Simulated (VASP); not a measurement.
OSZICAR of a VASP run on MgSe (rock salt):

File OSZICAR:
```
       N       E                     dE             d eps       ncg     rms          rms(c)
DAV:   1     0.218265441034E+02    0.21827E+02   -0.36496E+03   568   0.791E+02
DAV:   2    -0.775565959529E+01   -0.29582E+02   -0.28571E+02   736   0.104E+02
DAV:   3    -0.853962436416E+01   -0.78396E+00   -0.78396E+00   688   0.229E+01
DAV:   4    -0.854162177727E+01   -0.19974E-02   -0.19974E-02   896   0.133E+00
DAV:   5    -0.854162265482E+01   -0.87755E-06   -0.87754E-06   672   0.223E-02    0.370E+00
DAV:   6    -0.829612833015E+01    0.24549E+00   -0.44397E-01   592   0.334E+00    0.243E+00
DAV:   7    -0.824527332742E+01    0.50855E-01   -0.20859E-01   672   0.234E+00    0.107E+00
DAV:   8    -0.824279564119E+01    0.24777E-02   -0.54216E-03   640   0.508E-01    0.213E-01
DAV:   9    -0.824277074144E+01    0.24900E-04   -0.84049E-05   808   0.708E-02    0.115E-01
DAV:  10    -0.824276805040E+01    0.26910E-05   -0.37727E-05   704   0.328E-02    0.284E-02
DAV:  11    -0.824276753786E+01    0.51255E-06   -0.16409E-06   528   0.812E-03
   1 F= -.22070200E+01 E0= -.22070200E+01  d E =-.220702E+01
       N       E                     dE             d eps       ncg     rms          rms(c)
DAV:   1    -0.782062645779E+01    0.42214E+00   -0.10956E+01   736   0.222E+01    0.492E+00
DAV:   2    -0.741887286768E+01    0.40175E+00   -0.71848E-01   584   0.497E+00    0.165E+00
DAV:   3    -0.733102428039E+01    0.87849E-01   -0.33499E-01   576   0.325E+00    0.120E+00
DAV:   4    -0.732879284869E+01    0.22314E-02   -0.28276E-03   592   0.452E-01    0.594E-01
DAV:   5    -0.732782403985E+01    0.96881E-03   -0.10830E-03   656   0.245E-01    0.500E-02
DAV:   6    -0.732781416624E+01    0.98736E-05   -0.10169E-05   688   0.366E-02    0.395E-02
DAV:   7    -0.732781317776E+01    0.98848E-06   -0.16690E-06   496   0.870E-03
   2 F= -.21298912E+01 E0= -.21298912E+01  d E =0.771288E-01
       N       E                     dE             d eps       ncg     rms          rms(c)
DAV:   1    -0.812894584572E+01   -0.80113E+00   -0.36624E+00   648   0.118E+01    0.241E+00
DAV:   2    -0.798525542138E+01    0.14369E+00   -0.29090E-01   592   0.315E+00    0.941E-01
DAV:   3    -0.795613468206E+01    0.29121E-01   -0.12444E-01   568   0.193E+00    0.451E-01
DAV:   4    -0.795554880616E+01    0.58588E-03   -0.78172E-04   600   0.246E-01    0.330E-01
DAV:   5    -0.795504041561E+01    0.50839E-03   -0.22707E-04   680   0.143E-01    0.315E-02
DAV:   6    -0.795503687134E+01    0.35443E-05   -0.25713E-06   752   0.135E-02    0.215E-02
DAV:   7    -0.795503636366E+01    0.50767E-06   -0.80253E-07   336   0.559E-03
   3 F= -.22694431E+01 E0= -.22694431E+01  d E =-.624231E-01
       N       E                     dE             d eps       ncg     rms          rms(c)
DAV:   1    -0.794765270819E+01    0.73842E-02   -0.81595E-04   672   0.180E-01    0.362E-02
DAV:   2    -0.794762123132E+01    0.31477E-04   -0.62731E-05   608   0.458E-02    0.132E-02
DAV:   3    -0.794761490386E+01    0.63275E-05   -0.26731E-05   600   0.284E-02    0.821E-03
DAV:   4    -0.794761477022E+01    0.13364E-06   -0.17003E-07   352   0.366E-03
   4 F= -.22694776E+01 E0= -.22694776E+01  d E =-.624576E-01
```

### Question
Which electronic solver shows in the log?

### Answer
It is blocked Davidson (ALGO = Normal, or the opening steps of other solvers). The INCAR had ALGO = Normal.

### Question
Can the final energy be trusted as converged?

### Answer
The calculation finished and met its thresholds. It stopped with EDIFF = 1E-6, NELM = 100, NSW = 40 and EDIFFG = -0.02 after 4 ionic steps (LDA (Ceperley-Alder, Perdew-Zunger), plane waves, VASP's LDA PAW potentials (set 64)). Energy and stress use the plane-wave basis of the starting cell.

The compound is MgSe in the rock salt structure. This run relaxes it under an external pressure of 30 GPa. Symmetry was kept, so distortions that lower it aren't found.
